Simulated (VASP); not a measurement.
# From VASP inputs to the unnamed code: InBi (zincblende)

INCAR

```
SIGMA = 0.02
LWAVE = .FALSE.
LCHARG = .FALSE.
LREAL = .FALSE.
ISMEAR = -1
NELM = 120
GGA = CA
IBRION = -1
EDIFF = 1E-7
ENCUT = 520
LASPH = .TRUE.
PREC = Accurate
NSW = 0
ISIF = 2
NBANDS = 21
```

KPOINTS

```
KPOINTS created by Atomic Simulation Environment
0
Gamma
6 6 6
0 0 0
```

KPOINTS_OPT

```
special points
6
Reciprocal
0.0000000000 0.0000000000 0.0000000000 1
0.5000000000 0.0000000000 0.5000000000 1
0.5000000000 0.2500000000 0.7500000000 1
0.3750000000 0.3750000000 0.7500000000 1
0.5000000000 0.5000000000 0.5000000000 1
0.6250000000 0.2500000000 0.6250000000 1
```

POSCAR

```
In Bi
 1.0000000000000000
    -0.0000000000000000    3.3807788119918927    3.3807788119918927
     3.3807788119918927    0.0000000000000000    3.3807788119918927
     3.3807788119918927    3.3807788119918927    0.0000000000000000
 In  Bi
   1   1
Cartesian
  0.0000000000000000  0.0000000000000000 -0.0000000000000000
  1.6903894059959463  1.6903894059959463  1.6903894059959463
```

VASP ran with the recommended LDA PAW datasets (28 valence electrons in the cell).

Task: Write an unnamed-code input for this cell and level of theory.

Result: 

```yaml
crystal:
  lattice:
    - [0.0, 3.380778812, 3.380778812]
    - [3.380778812, 0.0, 3.380778812]
    - [3.380778812, 3.380778812, 0.0]
  atoms:
    - { symbol: In, position: [0.0, 0.0, 0.0] }
    - { symbol: Bi, position: [0.25, 0.25, 0.25] }
kpoints:
  mp_grid: { grid: [6, 6, 6] }
  band_path:
    path:
      - [0.0, 0.0, 0.0]
      - [0.5, 0.0, 0.5]
      - [0.5, 0.25, 0.75]
      - [0.375, 0.375, 0.75]
      - [0.5, 0.5, 0.5]
      - [0.625, 0.25, 0.625]
    npoints: 1
hamiltonian:
  xc: lda
scf:
  occupations: { method: fermi_dirac, width: 0.02 }
  n_extra_bands: 4
output:
  forces: true
  stress: true
  eigenvalues: true
```

Other inputs would serve too.

```csv
,VASP,unnamed code
gap between bands v and c,-0.26 eV (bands overlap: a metal),-0.28 eV (bands overlap: a metal)
least direct gap,0.00 eV,0.00 eV
pressure,-1.7 GPa,-1.8 GPa
```

Each program uses its own PAW datasets. VASP's cell holds 28 valence electrons and the unnamed code's 28. LDA means the Perdew–Zunger form with relativistic exchange in VASP and the Perdew–Wang form in the unnamed code. The unnamed code's stress includes a Pulay correction; VASP's doesn't.
